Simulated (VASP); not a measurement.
Level of theory: LDA (Ceperley-Alder, Perdew-Zunger), VASP's LDA PAW potentials (set 64) (plane waves; VASP).

The input files of a VASP run:

### POSCAR
```
KCl
1.0
  0.0000000000   2.6388076971   2.6388076971
  2.6388076971   0.0000000000   2.6388076971
  2.6388076971   2.6388076971   0.0000000000
K Cl
1 1
Cartesian
  0.0000000000   0.0000000000   0.0000000000
  2.6388076971   2.6388076971   2.6388076971
```

KPOINTS:
```
Automatic mesh
0
Gamma
9 9 9
0 0 0
```

### INCAR
```
SYSTEM = KCl
PREC = Accurate
ENCUT = 500
EDIFF = 1E-6
NELM = 100
ALGO = Normal
LREAL = .FALSE.
LASPH = .TRUE.
ISMEAR = 0
SIGMA = 0.05
LWAVE = .FALSE.
LCHARG = .FALSE.
IBRION = 2
ISIF = 3
NSW = 40
EDIFFG = -0.02
PSTRESS = 300
```

POTCAR, in this order: K_sv Cl (LDA.64 set). Program: vasp_std.

The run wrote:

### OSZICAR
```
       N       E                     dE             d eps       ncg     rms          rms(c)
DAV:   1     0.115915160874E+03    0.11592E+03   -0.78737E+03   840   0.126E+03
DAV:   2    -0.871226423871E+00   -0.11679E+03   -0.10626E+03  1060   0.312E+02
DAV:   3    -0.630616178467E+01   -0.54349E+01   -0.53991E+01  1088   0.615E+01
DAV:   4    -0.648059189749E+01   -0.17443E+00   -0.17425E+00  1332   0.115E+01
DAV:   5    -0.648439532296E+01   -0.38034E-02   -0.38033E-02  1128   0.143E+00    0.116E+01
DAV:   6    -0.622160036220E+01    0.26279E+00   -0.48561E-01  1016   0.528E+00    0.833E+00
DAV:   7    -0.619954640416E+01    0.22054E-01   -0.18493E-01  1140   0.303E+00    0.287E+00
DAV:   8    -0.619694762424E+01    0.25988E-02   -0.29720E-02  1036   0.175E+00    0.294E-01
DAV:   9    -0.619690269359E+01    0.44931E-04   -0.99079E-04  1116   0.309E-01    0.962E-02
DAV:  10    -0.619692462039E+01   -0.21927E-04   -0.27169E-04  1100   0.178E-01    0.735E-02
DAV:  11    -0.619691035133E+01    0.14269E-04   -0.41442E-05  1076   0.673E-02    0.239E-02
DAV:  12    -0.619690852860E+01    0.18227E-05   -0.10623E-05  1224   0.340E-02    0.342E-03
DAV:  13    -0.619690863983E+01   -0.11124E-06   -0.10777E-06   720   0.104E-02
   1 F= 0.68428683E+00 E0= 0.68428683E+00  d E =0.684287E+00
```

OUTCAR:
```
------------------------ aborting loop because EDIFF is reached ----------------------------------------
  FORCE on cell =-STRESS in cart. coord.  units (eV):
  Direction    XX          YY          ZZ          XY          YZ          ZX
  --------------------------------------------------------------------------------------
  Total        6.8664657      6.8664657      6.8664657      0.0000000     -0.0000000      0.0000000
  in kB      299.3578257    299.3578257    299.3578257      0.0000000     -0.0000000      0.0000000
  external PRESSURE =      -0.6421743 kB  Pullay stress =     300.0000000 kB
  volume of cell :       36.75
      direct lattice vectors                 reciprocal lattice vectors
     0.000000000  2.638807697  2.638807697    -0.189479514  0.189479514  0.189479514
     2.638807697  0.000000000  2.638807697     0.189479514 -0.189479514  0.189479514
     2.638807697  2.638807697  0.000000000     0.189479514  0.189479514 -0.189479514
  FREE ENERGIE OF THE ION-ELECTRON SYSTEM (eV)
  ---------------------------------------------------
  free  energy   TOTEN  =        -6.1969086398 eV

  energy  without entropy=       -6.1969086398  energy(sigma->0) =       -6.19690864
  enthalpy is  TOTEN    =         0.6842868272 eV   P V=        6.8811954671

 reached required accuracy - stopping structural energy minimisation
```
(Selected blocks of OUTCAR.)

The compound is KCl, held in the rock salt structure, although at this pressure real KCl has the CsCl structure. It was relaxed first under an external pressure of 30 GPa.
